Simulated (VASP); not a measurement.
Method: optB86b-vdW, VASP's PBE PAW potentials (set 64) (plane waves; VASP).

The input files of a VASP run:

**INCAR**
```
# general
SYSTEM    =  C
PREC      =  Accurate
ENCUT     =  520
LREAL     =  F
LASPH     =  T
ICHARG    =  11

# electronic loop
EDIFF     =  1E-7
NELM      =  100
ALGO      =  Normal

# smearing
ISMEAR    =  0
SIGMA     =  0.05

# functional
GGA       =  MK
LUSE_VDW  =  T
AGGAC     =  0.0
PARAM1    =  0.1234
PARAM2    =  1.0

# output
LWAVE     =  F
LCHARG    =  F
LORBIT    =  11
```

### KPOINTS
```
k-points along high-symmetry lines
10
Line-mode
Reciprocal
  0.000000   0.000000   0.000000 ! GAMMA
  0.000000   0.500000   0.000000 ! M

  0.000000   0.500000   0.000000 ! M
 -0.333333   0.666667   0.000000 ! K

 -0.333333   0.666667   0.000000 ! K
  0.000000   0.000000   0.000000 ! GAMMA

  0.000000   0.000000   0.000000 ! GAMMA
  0.000000   0.000000   0.500000 ! A

  0.000000   0.000000   0.500000 ! A
  0.000000   0.500000   0.500000 ! L

  0.000000   0.500000   0.500000 ! L
 -0.333333   0.666667   0.500000 ! H

 -0.333333   0.666667   0.500000 ! H
  0.000000   0.000000   0.500000 ! A

  0.000000   0.500000   0.500000 ! L
  0.000000   0.500000   0.000000 ! M

 -0.333333   0.666667   0.500000 ! H
 -0.333333   0.666667   0.000000 ! K
```

**POSCAR**
```
C
1
    1.2338764353    -2.1371361784     0.0000000000
    1.2338764353     2.1371361784     0.0000000000
    0.0000000000     0.0000000000     6.5854751067
C
4
Direct
  0.0000000000   0.0000000000   0.2500000000
  0.0000000000   0.0000000000   0.7500000000
  0.3333330000   0.6666670000   0.2500000000
  0.6666670000   0.3333330000   0.7500000000
```

POTCAR, in this order: C (PBE.64 set). Program: vasp_std. Read from the step before: CHGCAR.

The resulting files:

**OUTCAR**
```
 ion  position               nearest neighbor table
   1  0.000  0.000  0.250-   3 1.42   3 1.42   3 1.42
   2  0.000  0.000  0.750-   4 1.42   4 1.42   4 1.42
   3  0.333  0.667  0.250-   1 1.42   1 1.42   1 1.42
   4  0.667  0.333  0.750-   2 1.42   2 1.42   2 1.42
  LATTYP: Found a hexagonal cell.
 ALAT       =     2.4677524395
 C/A-ratio  =     2.6686125404
 Subroutine PRICEL returns:
 Original cell was already a primitive cell.
 Subroutine GETGRP returns: Found 24 space group operations
The static configuration has the point symmetry D_3d.
 The point group associated with its full space group is D_6h.
The dynamic configuration has the point symmetry D_3d.
 Subroutine INISYM returns: Found 24 space group operations
   k-points           NKPTS =     90   k-points in BZ     NKDIM =     90   number of bands    NBANDS=     12
   number of dos      NEDOS =    301   number of ions     NIONS =      4
   total plane-waves  NPLWV =  16200
   dimension x,y,z NGX =    18 NGY =   18 NGZ =   50
   dimension x,y,z NGXF=    36 NGYF=   36 NGZF=  100
   ions per type =               4
   PREC   = accura    normal or accurate (medium, high low for compatibility)
   ISTART =      0    job   : 0-new  1-cont  2-samecut
   ICHARG =     11    charge: 1-file 2-atom 10-const
   ISPIN  =      1    spin polarized calculation?
...
```

**OSZICAR**
```
       N       E                     dE             d eps       ncg     rms          rms(c)
DAV:   1     0.499280377214E+02    0.49928E+02   -0.81658E+03  2160   0.122E+03
DAV:   2    -0.256601165965E+02   -0.75588E+02   -0.68538E+02  2984   0.213E+02
DAV:   3    -0.290785432425E+02   -0.34184E+01   -0.33812E+01  2692   0.460E+01
DAV:   4    -0.291204575054E+02   -0.41914E-01   -0.41865E-01  2680   0.555E+00
DAV:   5    -0.291212449256E+02   -0.78742E-03   -0.78715E-03  2736   0.713E-01
DAV:   6    -0.291212735150E+02   -0.28589E-04   -0.28588E-04  2816   0.115E-01
DAV:   7    -0.291212739345E+02   -0.41945E-06   -0.41939E-06  2680   0.156E-02
DAV:   8    -0.291212739493E+02   -0.14808E-07   -0.14721E-07  2228   0.255E-03
   1 F= -.29121274E+02 E0= -.29116470E+02  d E =-.960879E-02
```

### OUTCAR
```
 val. band max:        4.7379995545   @ k =  -0.3333   0.6667   0.5000

 cond. band min:       4.7441467206   @ k =  -0.3333   0.6667   0.2778



 k-point     1 :       0.0000    0.0000    0.0000
  band No.  band energies     occupation
      1     -14.8360      2.00000
      2     -14.4796      2.00000
      3      -3.8596      2.00000
      4      -1.6441      2.00000
      5       1.7068      2.00000
      6       1.7069      2.00000
      7       1.7295      2.00000
      8       1.7295      2.00000
      9       9.0200      0.00000
     10      13.0771      0.00000
     11      13.1058      0.00000
     12      13.1404      0.00000

 k-point     2 :       0.0000    0.0556    0.0000
  band No.  band energies     occupation
      1     -14.7625      2.00000
      2     -14.4077      2.00000
      3      -3.7700      2.00000
      4      -1.5609      2.00000
      5       1.4084      2.00000
      6       1.4401      2.00000
      7       1.5491      2.00000
      8       1.5781      2.00000
      9       9.1078      0.00000
     10      13.1246      0.00000
     11      13.2188      0.00000
     12      13.3901      0.00000

 k-point     3 :       0.0000    0.1111    0.0000
  band No.  band energies     occupation
      1     -14.5424      2.00000
      2     -14.1923      2.00000
      3      -3.5022      2.00000
      4      -1.3127      2.00000
      5       0.5901      2.00000
      6       0.6422      2.00000
      7       1.1328      2.00000
      8       1.1728      2.00000
      9       9.3719      0.00000
     10      13.1266      0.00000
     11      13.2554      0.00000
     12      14.3004      0.00000

 k-point     4 :       0.0000    0.1667    0.0000
  band No.  band energies     occupation
      1     -14.1768      2.00000
      2     -13.8344      2.00000
      3      -3.0586      2.00000
      4      -0.9035      2.00000
      5      -0.5849      2.00000
      6      -0.5072      2.00000
      7       0.5746      2.00000
...
```

The density is held fixed in this step, so its total energy and stress have no physical meaning.

The compound is C in the graphite structure. It was relaxed first. Graphite is a semimetal: the small distance between the valence and conduction band edges printed above comes from sampling k-points along lines and is no real gap.
